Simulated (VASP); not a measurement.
Wanted: the native input for a VASP 6.6.1 run.

```yaml
Task: single point
Functional: PBE
Potentials_or_basis: VASP PAW PBE potentials, release 64 (Te, S, Ru_pv, Cl)
Cutoff: 520 eV
k_mesh: 4 × 4 × 4, shifted
Occupations: fermi-dirac, width 0.1 eV
Spin: no spin polarisation
Dipole_correction: no
Further_INCAR_settings: ALGO = Fast; EDIFF = 1e-06; NBANDS = 46
```

The structure of TeRu3S3Cl (a cell with a defect) lies in POSCAR:

```
TeRu3S3Cl
1.0
    3.6409380000      2.1141370000      3.4241530000
   -3.6458460000      2.0936370000      3.4419260000
   -0.0202080000     -4.2139160000      3.4368040000
Te S Ru Cl
1 3 3 1
Direct
    0.2492930000      0.2571720000      0.2423710000
    0.5641530000      0.5605230000      0.5718540000
    0.9895410000      0.4636300000      0.9740810000
    0.9626320000      0.9662590000      0.4690150000
    0.7502070000      0.2137530000      0.7576920000
    0.7735830000      0.7682590000      0.1953510000
    0.2093040000      0.7546340000      0.7719070000
    0.4709960000      0.9954100000      0.9734060000
```

The cell was built by a generator and needn't be a form met in nature.

The input as run:

INCAR

```
SYSTEM = TeRu3S3Cl
ALGO     = Fast           ! electronic algorithm
EDIFF    = 1E-6           ! SCF threshold, eV
ENCUT    = 520            ! plane-wave cutoff, eV
GGA      = PE             ! functional
ISIF     = 2              ! what is computed and relaxed
ISMEAR   = -1             ! smearing method
LASPH    = .True.         ! aspherical terms in the spheres
LCHARG   = .False.        ! write CHGCAR
LREAL    = .False.        ! projectors in reciprocal space
LWAVE    = .False.        ! write WAVECAR
NBANDS   = 46             ! bands
NELM     = 100            ! most SCF steps
PREC     = Accurate       ! precision mode
SIGMA    = 0.1            ! smearing width, eV
```

KPOINTS

```
Automatic mesh
0
Gamma
  4 4 4
  0 0.5 0
```

Potentials or basis: VASP PAW PBE potentials, release 64 (Te, S, Ru_pv, Cl).

Launch:

```bash
$ cat potpaw_PBE.64/Te/POTCAR potpaw_PBE.64/S/POTCAR potpaw_PBE.64/Ru_pv/POTCAR potpaw_PBE.64/Cl/POTCAR > POTCAR
$ mpirun -np 1 vasp_std > vasp.out
```

Results of the run:

- Pressure: 3.8 GPa
- Largest force: 4.668 eV/Å
- Band gap on the k mesh: none (metal or under the smearing width)

Caveat: an odd number of electrons without spin polarisation forces a metal; a magnetic or distorted state may lie lower.

It took 2.4 min on 1 thread of Intel(R) Xeon(R) Platinum 8488C (Sapphire Rapids), on a shared host, peak memory 0.37 GiB.
